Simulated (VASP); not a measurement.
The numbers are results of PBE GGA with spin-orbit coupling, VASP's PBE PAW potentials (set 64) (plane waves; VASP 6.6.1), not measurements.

Input for VASP

POSCAR:
```
Ta2N
1.0
  3.1128600000   0.0000000000   0.0000000000
 -1.5564300000   2.6958160000   0.0000000000
  0.0000000000   0.0000000000   4.8698400000
Ta N
2 1
direct
  0.6666670000   0.3333330000   0.7452900000
  0.3333330000   0.6666670000   0.2547100000
  0.0000000000   0.0000000000   0.0000000000
```

**KPOINTS**
```
Automatic mesh
0
Gamma
10 10 6
0 0 0
```

**INCAR**
```
ALGO = Normal
EDIFF = 1E-6
ENCUT = 400
GGA = PE
GGA_COMPAT = F
ISIF = 2
ISMEAR = -1
LASPH = T
LCHARG = F
LMAXMIX = 6
LNONCOLLINEAR = T
LORBIT = 11
LREAL = F
LSORBIT = T
LWAVE = F
MAGMOM = 9*0.0
NELM = 100
PREC = Accurate
SIGMA = 0.136
SYSTEM = Ta2N
```

POTCAR, in this order: Ta_pv N (PBE.64 set). Program: vasp_ncl.

What will the output report for the number of irreducible k-points (NKPTS), largest plane-wave count, number of space-group operations, FFT grid (NGX, NGY, NGZ)?

```json
{
  "number of irreducible k-points (NKPTS)": "72",
  "largest_plane_wave_count": "1520",
  "number_of_space_group_operations": "12",
  "FFT grid (NGX, NGY, NGZ)": "20 × 20 × 32"
}
```

The structure comes from a computed database's Ta2N entry; how it stands against other phases isn't given here. The cell was not relaxed at this level. The run is one of a series of settings (GGA_COMPAT = .FALSE., LNONCOLLINEAR = .TRUE., LSORBIT = .TRUE., MAGMOM = 0.0 0.0 0.0 0.0 0.0 0.0 0.0 0.0 0.0, program vasp_ncl against the base run), some of them coarse on purpose. VASP warned that the highest band is occupied, so more bands are needed.
